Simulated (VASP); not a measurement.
# SrSiH6 (P-1) in VASP: single point with PBEsol

Aim: the single point of SrSiH6 with PBEsol.

Everything below comes from runs of VASP 6.6.1. Logs are shortened: lines on timing, memory, paths and dates and some standing lists are left out, and cuts for length are marked.

### Step 1. The cell of the first run

The typed cell holds 8 atoms: a = 4.234 Å, b = 4.234 Å, c = 4.234 Å, α = 98.51°, β = 98.53°, γ = 98.52°.

### Step 2. Single point, PBEsol

Contents of INCAR:

```
ALGO = Normal
EDIFF = 1E-7
ENCUT = 520
GGA = PS
ISIF = 2
ISMEAR = -1
LASPH = T
LCHARG = F
LREAL = F
LWAVE = F
NBANDS = 20
NELM = 80
PREC = Accurate
SIGMA = 0.05
```

Contents of KPOINTS:

```
k-points
0
Gamma
  4 4 4
```

Contents of POSCAR:

```
SrSiH6
1.0
    3.2081251227      1.8522886294      2.0501639263
   -3.2081021400      1.8519510541      2.0507357496
   -0.0002787004     -3.7045761976      2.0509226453
Sr Si H
1 1 6
Direct
    0.5127566712      0.4968223380      0.4946953220
    0.0127561525     -0.0031770250     -0.0053034286
    0.9455481511      0.2049266500      0.3195664411
    0.3376933530      0.9296383371      0.2028439680
    0.2208914557      0.3217644123      0.9275074957
    0.0799606549      0.7887194176      0.6698284421
    0.6878213647      0.0640090633      0.7865477555
    0.8046275631      0.6718791265      0.0618812185
```

Potentials or basis: VASP PAW PBE potentials, release 64 (Sr_sv, Si, H).

The run is started by

```console
> cat potpaw_PBE.64/Sr_sv/POTCAR potpaw_PBE.64/Si/POTCAR potpaw_PBE.64/H/POTCAR > POTCAR
> mpirun -np 1 vasp_std > vasp.out
```

OUTCAR:

```text
EDIFF = 1E-7
   ENCUT = 520
   GGA = PS
   ISIF = 2
   ISMEAR = -1
   LASPH = T
   LREAL = F
   NELM = 80
   PREC = Accurate

 ion  position               nearest neighbor table
   1  0.513  0.497  0.495-   6 2.48   3 2.48   4 2.48   7 2.48   5 2.48   8 2.48   7 2.50   4 2.50
                             5 2.50   8 2.50   3 2.50   6 2.50   2 3.08   2 3.08   2 3.84   2 3.84
   2  0.013  0.997  0.995-   8 1.61   7 1.61   4 1.61   5 1.61   6 1.61   3 1.61   1 3.08   1 3.08
                             1 3.84   1 3.84   1 3.84   1 3.84   1 3.84   1 3.84
   3  0.946  0.205  0.320-   2 1.61   1 2.48   1 2.50
   4  0.338  0.930  0.203-   2 1.61   1 2.48   1 2.50
   5  0.221  0.322  0.928-   2 1.61   1 2.48   1 2.50
   6  0.080  0.789  0.670-   2 1.61   1 2.48   1 2.50
   7  0.688  0.064  0.787-   2 1.61   1 2.48   1 2.50
   8  0.805  0.672  0.062-   2 1.61   1 2.48   1 2.50

  LATTYP: Found a triclinic cell.
 ALAT       =     4.2344029778
 B/A-ratio  =     1.5152089955
 C/A-ratio  =     0.9998896635
 COS(alpha) =     0.0000298221
 COS(beta)  =     0.1482643154
 COS(gamma) =     0.7576598832

  Lattice vectors:

 A1 = (   0.0002787004,   3.7045761976,  -2.0509226453)
 A2 = (  -3.2078234396,   5.5565272517,  -0.0001868957)
 A3 = (   3.2081251227,   1.8522886294,   2.0501639263)

Analysis of symmetry for initial positions (statically):
=====================================================================
 Subroutine PRICEL returns:
 Original cell was already a primitive cell.

 Routine SETGRP: Setting up the symmetry group for a
 triclinic supercell.

 Subroutine GETGRP returns: Found  2 space group operations
 (whereof  1 operations were pure point group operations)
 out of a pool of  2 trial point group operations.

The static configuration has the point symmetry C_1 .
 The point group associated with its full space group is S_2 .

Analysis of symmetry for dynamics (positions and initial velocities):
=====================================================================
 Subroutine PRICEL returns:
 Original cell was already a primitive cell.

 Routine SETGRP: Setting up the symmetry group for a
 triclinic supercell.

 Subroutine GETGRP returns: Found  2 space group operations
 (whereof  1 operations were pure point group operations)
 out of a pool of  2 trial point group operations.

The dynamic configuration has the point symmetry C_1 .
 The point group associated with its full space group is S_2 .

 Subroutine INISYM returns: Found  2 space group operations
 (whereof  1 operations are pure point group operations),
 and found     1 'primitive' translations

----------------------------------------------------------------------------------------

                                     Primitive cell

  volume of cell :      73.1104

  direct lattice vectors                    reciprocal lattice vectors
     3.208125123  1.852288629  2.050163926     0.155864582  0.089987220  0.162564861
    -3.208102140  1.851951054  2.050735750    -0.155845077  0.090003498  0.162551905
    -0.000278700 -3.704576198  2.050922645     0.000023954 -0.179949227  0.162543617

  length of vectors
     4.233935769  4.234047610  4.234402978     0.242525879  0.242510699  0.242491551

  position of ions in fractional coordinates (direct lattice)
     0.512756671  0.496822338  0.494695322
     0.012756153  0.996822975  0.994696571
     0.945548151  0.204926650  0.319566441
     0.337693353  0.929638337  0.202843968
     0.220891456  0.321764412  0.927507496
     0.079960655  0.788719418  0.669828442
     0.687821365  0.064009063  0.786547756
     0.804627563  0.671879127  0.061881218

  ion indices of the primitive-cell ions
   primitive index   ion index
                 1           1
                 2           2
                 3           3
                 4           4
                 5           5
                 6           6
                 7           7
                 8           8

----------------------------------------------------------------------------------------

 KPOINTS: k-points

Automatic generation of k-mesh.
 Grid dimensions read from file:
 generate k-points for:    4    4    4

 Generating k-lattice:

  Cartesian coordinates                     Fractional coordinates (reciprocal lattice)
     0.038966146  0.022496805  0.040641215     0.250000000 -0.000000000  0.000000000
    -0.038961269  0.022500874  0.040637976     0.000000000  0.250000000  0.000000000
     0.000005988 -0.044987307  0.040635904     0.000000000  0.000000000  0.250000000

  Length of vectors
     0.060631470  0.060627675  0.060622888

  Shift w.r.t. Gamma in fractional coordinates (k-lattice)
     0.000000000  0.000000000  0.000000000

 Subroutine IBZKPT returns following result:
 ===========================================

 Found     36 irreducible k-points:

 Following reciprocal coordinates:
            Coordinates               Weight
  0.000000  0.000000  0.000000      1.000000
  0.250000 -0.000000  0.000000      2.000000
  0.500000 -0.000000  0.000000      1.000000
 -0.000000  0.250000  0.000000      2.000000
  0.250000  0.250000  0.000000      2.000000
  0.500000  0.250000  0.000000      2.000000
[... 16 lines left out ...]
 -0.000000 -0.250000  0.250000      2.000000
  0.250000 -0.250000  0.250000      2.000000
 [... further k-points ...]
   k-points           NKPTS =     36   k-points in BZ     NKDIM =     36   number of bands    NBANDS=     20
   number of dos      NEDOS =    301   number of ions     NIONS =      8
   total plane-waves  NPLWV =  32768
   dimension x,y,z NGX =    32 NGY =   32 NGZ =   32
   dimension x,y,z NGXF=    64 NGYF=   64 NGZF=   64
   ions per type =               1   1   6
   NGX,Y,Z   is equivalent  to a cutoff of  12.56, 12.56, 12.56 a.u.
   NGXF,Y,Z  is equivalent  to a cutoff of  25.13, 25.13, 25.13 a.u.
 SYSTEM =  unknown system
   PREC   = accura    normal or accurate (medium, high low for compatibility)
   ISTART =      0    job   : 0-new  1-cont  2-samecut
   ICHARG =      2    charge: 1-file 2-atom 10-const
   ISPIN  =      1    spin polarized calculation?
   LNONCOLLINEAR =      F non collinear calculations
   LSORBIT =      F    spin-orbit coupling
   LASPH  =      T    aspherical Exc in radial PAW
   ENCUT  =  520.0 eV  38.22 Ry    6.18 a.u.   7.87  7.87  7.87*2*pi/ulx,y,z
   NELM   =     80;   NELMIN=  2; NELMDL= -5     # of ELM steps
   EDIFF  = 0.1E-06   stopping-criterion for ELM
   LREAL  =      F    real-space projection
   EDIFFG = 0.1E-05   stopping-criterion for IOM
   NSW    =      0    number of steps for IOM
   IBRION =     -1    ionic relax: 0-MD 1-quasi-New 2-CG
   NFREE  =      0    steps in history (QN), initial steepest desc. (CG)
   ISIF   =      2    stress and relaxation
   ISYM   =      2    0-nonsym 1-usesym 2-fastsym
   POTIM  = 0.5000    time-step for ionic-motion
   TEBEG  =    0.0;   TEEND  =   0.0 temperature during run
   PSTRESS=    0.0 pullay stress
   NELECT =      20.0000    total number of electrons
   NUPDOWN=      -1.0000    fix difference up-down
   EMIN   =  10.00;   EMAX   =-10.00  energy-range for DOS
   EFERMI =   0.00;   METHOD = LEGACY
   ISMEAR =    -1;   SIGMA  =   0.05  broadening in eV -4-tet -1-fermi 0-gaus
   EFERMI_NEDOS =   21; number of points for ismear=-14 and -15
   IALGO  =     38    algorithm
   IMIX   =      4    mixing-type and parameters
     AMIX     =   0.40;   BMIX     =  1.00
     AMIX_MAG =   1.60;   BMIX_MAG =  1.00
  volume/ion in A,a.u.               =       9.14        61.67
  Fermi-wavevector in a.u.,A,eV,Ry     =   1.062736  2.008279 15.366512  1.129407
  Thomas-Fermi vector in A             =   2.198196
   LORBIT       =      0    0 simple, 1 ext, 2 COOP (PROOUT), +10 PAW based schemes
   GGA     = PS    functional components
   LHFCALC =     F    Hartree Fock is set to
   AEXX    =    0.0000 exact exchange contribution
   IVDW    =     0    specifies the selected vdW correction
   LEPSILON=     F    determine dielectric tensor
   LRPA    =     F    only Hartree local field effects (RPA)
 non-spin polarized calculation
  energy-cutoff  :      520.00
  volume of cell :       73.11
 maximum number of plane-waves:      1981
   NGX = 15   NGY = 15   NGZ = 15

 number of electron      19.9999999 magnetization

 Free energy of the ion-electron system (eV)
  ---------------------------------------------------
  ext. energy  EPLUGINS =         0.00000000
  ---------------------------------------------------
  free energy    TOTEN  =       -29.19013176 eV

  energy without entropy =      -29.19013176  energy(sigma->0) =      -29.19013176

 E-fermi :   2.4948     XC(G=0):  -9.4709

 val. band max:        1.4987598412   @ k =   0.5000  -0.0000   0.0000
 cond. band min:       3.4224234531   @ k =   0.0000   0.0000   0.0000
 fundamental gap:      1.9236636119
 Fermi energy:         2.4947814312

 k-point     1 :       0.0000    0.0000    0.0000
  band No.  band energies     occupation
      1     -32.1036      2.00000
      2     -14.2606      2.00000
      3     -14.1098      2.00000
      4     -14.1098      2.00000
      5      -8.2562      2.00000
      6      -1.3848      2.00000
[... 12 lines left out ...]
     19      10.4435      0.00000
     20      11.6737      0.00000

 k-point     2 :       0.2500   -0.0000    0.0000
  band No.  band energies     occupation
      1     -32.0997      2.00000
      2     -14.3254      2.00000
      3     -14.1572      2.00000
      4     -14.1041      2.00000
      5      -7.7854      2.00000
      6      -2.8951      2.00000
[... 12 lines left out ...]
     19      10.6080      0.00000
     20      11.7955      0.00000
[... 465 lines left out ...]
      3     -14.2232      2.00000
      4     -14.1189      2.00000
      5      -7.6590      2.00000
      6      -2.6485      2.00000
[... 12 lines left out ...]
     19      11.7783      0.00000
     20      12.2968      0.00000

 k-point    24 :       0.2500   -0.2500    0.2500
  band No.  band energies     occupation
      1     -32.0927      2.00000
      2     -14.3160      2.00000
      3     -14.2101      2.00000
      4     -14.1953      2.00000
      5      -7.2951      2.00000
      6      -2.5581      2.00000
[... 12 lines left out ...]
     19      11.2450      0.00000
     20      12.9503      0.00000

 [... further k-points ...]

------------------------ aborting loop because EDIFF is reached ----------------------------------------

  FORCE on cell =-STRESS in cart. coord.  units (eV):
  Direction    XX          YY          ZZ          XY          YZ          ZX
  --------------------------------------------------------------------------------------
  -------------------------------------------------------------------------------------
  Total        0.0317888      0.0316602      0.0787731     -0.0006250      0.0010874      0.0009772
  in kB        0.6966360      0.6938182      1.7262741     -0.0136974      0.0238303      0.0214152
  external PRESSURE =       1.0389094 kB  Pullay stress =       0.0000000 kB

 VOLUME and BASIS-vectors are now :
 -----------------------------------------------------------------------------
  energy-cutoff  :      520.00
  volume of cell :       73.11
      direct lattice vectors                 reciprocal lattice vectors
     3.208125123  1.852288629  2.050163926     0.155864582  0.089987220  0.162564861
    -3.208102140  1.851951054  2.050735750    -0.155845077  0.090003498  0.162551905
    -0.000278700 -3.704576198  2.050922645     0.000023954 -0.179949227  0.162543617

 POSITION                                       TOTAL-FORCE (eV/Angst)
 -----------------------------------------------------------------------------------
      0.05099      0.03723      3.08467         0.000000      0.000000     -0.000000
     -3.15726     -1.81523      4.11042        -0.000000      0.000000     -0.000000
      2.37592      0.94708      3.01419         0.002924      0.000079     -0.007619
     -1.89907      1.59570      3.01479        -0.001808      0.002532     -0.007494
     -0.32386     -2.43098      3.01496        -0.001192     -0.002680     -0.007577
     -2.27396     -0.87265      3.15515        -0.002924     -0.000079      0.007619
      2.00105     -1.52124      3.15456         0.001808     -0.002532      0.007494
      0.42587      2.50545      3.15438         0.001192      0.002680      0.007577
 -----------------------------------------------------------------------------------
    total drift:                               -0.000551      0.000243     -0.000639

  FREE ENERGIE OF THE ION-ELECTRON SYSTEM (eV)
  ---------------------------------------------------
  free  energy   TOTEN  =       -29.1901317628 eV

  energy  without entropy=      -29.1901317623  energy(sigma->0) =      -29.19013176
```

Run time: 33 s. Hardware: 1 thread of Oxide Virtual Turin-like, shared host; peak memory 0.17 GiB.

What came out:

```
Free energy            : -29.1901 eV
Pressure               : 0.1 GPa
Largest force          : 0.008 eV/Å
Band gap on the k mesh : 1.92 eV (least direct gap 3.30 eV)
```

Forces in eV/Å, atoms in the order of the input:
```
Sr   0.000  0.000  0.000
Si   0.000  0.000  0.000
H    0.003  0.000 -0.008
H   -0.002  0.003 -0.007
H   -0.001 -0.003 -0.008
H   -0.003  0.000  0.008
H    0.002 -0.003  0.007
H    0.001  0.003  0.008
```

Levels at points of the mesh, in eV from the valence-band top:
```
           k point  band 7  band 8  band 9  band 10  band 11  band 12  band 13  band 14
(0.00, 0.00, 0.00)   -2.78   -2.78   -1.38    -1.37     1.92     4.74     4.74     5.92
(0.50, 0.00, 0.00)   -3.45   -2.88   -0.30     0.00     3.86     4.36     4.88     5.39
(0.00, 0.50, 0.00)   -3.45   -2.88   -0.30     0.00     3.86     4.36     4.88     5.39
(0.50, 0.50, 0.00)   -4.16   -2.40   -2.17    -0.57     3.34     4.85     6.46     6.82
(0.00, 0.00, 0.50)   -3.45   -2.88   -0.30     0.00     3.86     4.36     4.88     5.39
(0.50, 0.00, 0.50)   -4.16   -2.40   -2.17    -0.56     3.34     4.85     6.47     6.82
(0.00, 0.50, 0.50)   -4.16   -2.40   -2.17    -0.57     3.34     4.85     6.47     6.82
(0.50, 0.50, 0.50)   -4.49   -4.49   -1.45    -1.45     5.18     6.43     6.77     6.77
```

Caveat: the PAW data sets were made with another functional, which shifts forces and pressure a little. A k mesh can miss the band edges.
